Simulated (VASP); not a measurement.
Calculation: PBE GGA, VASP's PBE PAW potentials (set 64) (plane waves; VASP).

VASP ran on this input.

### INCAR
```
SYSTEM = MgSe
PREC = Accurate
ENCUT = 480
EDIFF = 1E-7
NELM = 100
ALGO = Normal
LREAL = .FALSE.
LASPH = .TRUE.
ISMEAR = 0
SIGMA = 0.05
GGA = PE
LMAXMIX = 4
LWAVE = .FALSE.
LCHARG = .FALSE.
ISIF = 2
```

### POSCAR
```
MgSe
1
    0.0000000000     2.7518329873     2.7518329873
    2.7931104821     0.0000000000     2.7518329873
    2.7931104821     2.7518329873     0.0000000000
Mg Se
1 1
Direct
  0.0000000000   0.0000000000   0.0000000000
  0.5000000000   0.5000000000   0.5000000000
```

### KPOINTS
```
Automatic mesh
0
Gamma
8 8 8
0 0 0
```

POTCAR, in this order: Mg Se (PBE.64 set). Program: vasp_std.

The resulting files:

File OUTCAR:
```
 ion  position               nearest neighbor table
   1  0.000  0.000  0.000-   2 2.75   2 2.75   2 2.75   2 2.75   2 2.79   2 2.79
   2  0.500  0.500  0.500-   1 2.75   1 2.75   1 2.75   1 2.75   1 2.79   1 2.79
  LATTYP: Found a body centered tetragonal cell.
 ALAT       =     3.8916795320
 C/A-ratio  =     1.4354267658
 Subroutine PRICEL returns:
 Original cell was already a primitive cell.
 Subroutine GETGRP returns: Found 16 space group operations
The static configuration has the point symmetry D_4h.
The dynamic configuration has the point symmetry D_4h.
 Subroutine INISYM returns: Found 16 space group operations
 Subroutine IBZKPT returns following result:
 Found     59 irreducible k-points:

 Following reciprocal coordinates:
            Coordinates               Weight
  0.000000  0.000000  0.000000      1.000000
  0.125000  0.000000  0.000000      8.000000
  0.250000  0.000000  0.000000      8.000000
  0.375000  0.000000  0.000000      8.000000
  0.500000  0.000000  0.000000      4.000000
  0.125000  0.125000  0.000000      4.000000
  0.250000  0.125000  0.000000     16.000000
  0.375000  0.125000  0.000000     16.000000
  0.500000  0.125000  0.000000     16.000000
 -0.375000  0.125000 -0.000000     16.000000
 -0.250000  0.125000 -0.000000     16.000000
 -0.125000  0.125000 -0.000000      8.000000
  0.250000  0.250000  0.000000      4.000000
  0.375000  0.250000  0.000000     16.000000
  0.500000  0.250000  0.000000     16.000000
 -0.375000  0.250000 -0.000000     16.000000
 -0.250000  0.250000 -0.000000      8.000000
  0.375000  0.375000  0.000000      4.000000
  0.500000  0.375000  0.000000     16.000000
 -0.375000  0.375000  0.000000      8.000000
  0.500000  0.500000  0.000000      2.000000
  0.000000  0.125000  0.125000      2.000000
  0.250000  0.125000  0.125000      4.000000
...
```

OSZICAR:
```
       N       E                     dE             d eps       ncg     rms          rms(c)
DAV:   1     0.215768100774E+02    0.21577E+02   -0.33840E+03   960   0.744E+02
DAV:   2    -0.692550217506E+01   -0.28502E+02   -0.27358E+02  1232   0.973E+01
DAV:   3    -0.780255387336E+01   -0.87705E+00   -0.87705E+00  1064   0.233E+01
DAV:   4    -0.780544971928E+01   -0.28958E-02   -0.28958E-02  1544   0.157E+00
DAV:   5    -0.780545198264E+01   -0.22634E-05   -0.22634E-05  1136   0.316E-02    0.292E+00
DAV:   6    -0.753253725792E+01    0.27291E+00   -0.58857E-01  1024   0.354E+00    0.184E+00
DAV:   7    -0.748801958717E+01    0.44518E-01   -0.23646E-01  1184   0.240E+00    0.925E-01
DAV:   8    -0.748732249920E+01    0.69709E-03   -0.99019E-03  1072   0.723E-01    0.207E-01
DAV:   9    -0.748728252733E+01    0.39972E-04   -0.13739E-04  1360   0.866E-02    0.126E-01
DAV:  10    -0.748730268223E+01   -0.20155E-04   -0.18669E-04  1168   0.758E-02    0.274E-02
DAV:  11    -0.748729710634E+01    0.55759E-05   -0.23989E-05  1096   0.241E-02    0.104E-02
DAV:  12    -0.748729722934E+01   -0.12301E-06   -0.20833E-06  1256   0.852E-03    0.166E-03
DAV:  13    -0.748729719687E+01    0.32467E-07   -0.16316E-08   720   0.115E-03
   1 F= -.74872972E+01 E0= -.74872972E+01  d E =-.466657E-14
```

OUTCAR:
```
------------------------ aborting loop because EDIFF is reached ----------------------------------------
  FORCE on cell =-STRESS in cart. coord.  units (eV):
  Direction    XX          YY          ZZ          XY          YZ          ZX
  --------------------------------------------------------------------------------------
  Total       -0.4103809     -0.1237970     -0.1237970     -0.0000000      0.0000000     -0.0000000
  in kB      -15.5430208     -4.6887635     -4.6887635     -0.0000000      0.0000000     -0.0000000
  external PRESSURE =      -8.3068493 kB  Pullay stress =       0.0000000 kB
  volume of cell :       42.30
      direct lattice vectors                 reciprocal lattice vectors
     0.000000000  2.751832987  2.751832987    -0.179011895  0.181697073  0.181697073
     2.793110482  0.000000000  2.751832987     0.179011895 -0.181697073  0.181697073
     2.793110482  2.751832987  0.000000000     0.179011895  0.181697073 -0.181697073
 POSITION                                       TOTAL-FORCE (eV/Angst)
 -----------------------------------------------------------------------------------
      0.00000      0.00000      0.00000        -0.000000      0.000000     -0.000000
      2.79311      2.75183      2.75183         0.000000      0.000000      0.000000
 -----------------------------------------------------------------------------------
    total drift:                                0.000000      0.000000      0.000000
  FREE ENERGIE OF THE ION-ELECTRON SYSTEM (eV)
  ---------------------------------------------------
  free  energy   TOTEN  =        -7.4872971969 eV

  energy  without entropy=       -7.4872971969  energy(sigma->0) =       -7.48729720
```
(Selected blocks of OUTCAR.)

The compound is MgSe in the rock salt structure. This cell was strained or had an atom moved on purpose.
